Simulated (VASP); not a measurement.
Consider the following.

```yaml
crystal:
  lattice:
    - [-2.80500, 2.80500, 5.51000]
    - [2.80500, -2.80500, 5.51000]
    - [2.80500, 2.80500, -5.51000]
  atoms:
    - { symbol: Ga, position: [0.49832, 0.51112, 0.00584] }
    - { symbol: Ga, position: [0.24606, 0.73729, 0.49429] }
    - { symbol: Cu, position: [0.99882, 0.00889, 0.00840] }
    - { symbol: Cu, position: [0.74949, 0.25592, 0.49757] }
    - { symbol: Se, position: [0.87549, 0.87145, 0.49851] }
    - { symbol: Se, position: [0.12391, 0.63247, 0.00019] }
    - { symbol: Se, position: [0.38833, 0.37631, 0.51224] }
    - { symbol: Se, position: [0.61957, 0.10655, 0.98297] }
```

Method: PBE GGA, VASP's PBE PAW potentials (set 64) (plane waves; VASP). Settings: 300 eV cut-off, 3×3×4 Γ-centred mesh, Fermi-Dirac smearing of 0.050 eV, potentials Ga_d Cu Se.

At this cut-off the stress carries a Pulay error, which pulls relaxed volumes low.

Give the force on each atom (eV/Å).

```json
[
 {"atom": "Ga1", "Fx": "-0.461", "Fy": "0.345", "Fz": "-0.578"},
 {"atom": "Ga2", "Fx": "-0.085", "Fy": "-0.249", "Fz": "0.275"},
 {"atom": "Cu3", "Fx": "-0.062", "Fy": "0.062", "Fz": "0.188"},
 {"atom": "Cu4", "Fx": "-0.212", "Fy": "0.172", "Fz": "0.066"},
 {"atom": "Se5", "Fx": "0.665", "Fy": "0.136", "Fz": "0.164"},
 {"atom": "Se6", "Fx": "-0.063", "Fy": "-0.181", "Fz": "-0.331"},
 {"atom": "Se7", "Fx": "-0.600", "Fy": "-0.326", "Fz": "-0.178"},
 {"atom": "Se8", "Fx": "0.819", "Fy": "0.043", "Fz": "0.393"}
]
```

Give the stress tensor in GPa (positive for a compressed cell).

```
 2.97   0.02  -0.42
 0.02   2.99   0.84
-0.42   0.84   3.06
```
The pressure is its mean diagonal, 3.01 GPa.

The structure is a typed CuGaSe2 crystal. The cell was not relaxed at this level, atoms are displaced from their ideal sites.
